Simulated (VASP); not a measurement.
```
CELL_PARAMETERS angstrom
      0.00000     2.99633     2.99633
      2.99633     0.00000     2.99633
      2.99633     2.99633     0.00000
ATOMIC_POSITIONS crystal
  Tm 0.50000 0.50000 0.50000
  Te 0.00000 0.00000 0.00000
```

Level of theory: PBEsol GGA, VASP's PBE PAW potentials (set 64) (plane waves; VASP). Numerical set-up: 480 eV cut-off, 10×10×10 Γ-centred mesh, first-order Methfessel-Paxton smearing of 0.10 eV, potentials Tm_3 Te.

The 4f electrons are frozen in the core of the lanthanide potential, so 4f levels, which can set the real gap, and their magnetism are missing. The potential Tm_3 also holds Tm trivalent, while real TmTe at ambient pressure is a semiconductor with divalent Tm and a larger cell. The cell, energies and stresses here are those of a hypothetical trivalent, metallic TmTe.

Each row applies one change to this cell, which was relaxed at other settings and keeps the small stress of the first row; at a fixed cut-off the stress holds a Pulay part, so it need not integrate to ΔE exactly. Stress is in GPa, positive when the cell is compressed.

```json
[
 {"change": "none", "ΔE (meV/atom)": "0.0", "σxx": "-0.01", "σyy": "-0.01", "σzz": "-0.01", "largest shear component, with its sign (GPa)": "0.00"},
 {"change": "uniaxial strain of +1.5 % along z", "ΔE (meV/atom)": "3.5", "σxx": "-0.21", "σyy": "-0.21", "σzz": "-2.65", "largest shear component, with its sign (GPa)": "0.00"},
 {"change": "uniaxial strain of -1.0 % along x", "ΔE (meV/atom)": "1.7", "σxx": "2.07", "σyy": "0.12", "σzz": "0.12", "largest shear component, with its sign (GPa)": "0.00"},
 {"change": "uniaxial strain of -2.0 % along x", "ΔE (meV/atom)": "7.1", "σxx": "4.42", "σyy": "0.26", "σzz": "0.26", "largest shear component, with its sign (GPa)": "0.00"},
 {"change": "biaxial strain of +0.5 % in the xy plane", "ΔE (meV/atom)": "0.9", "σxx": "-1.02", "σyy": "-1.02", "σzz": "-0.15", "largest shear component, with its sign (GPa)": "0.00"}
]
```

Failed runs are left out, and for metals the shear rows, which the mesh's noise covers.

The structure comes from a computed database's TmTe entry (Fm-3m); how it stands against other phases isn't given here. The electron count is odd and the run is not spin-polarised, which forces a metal.
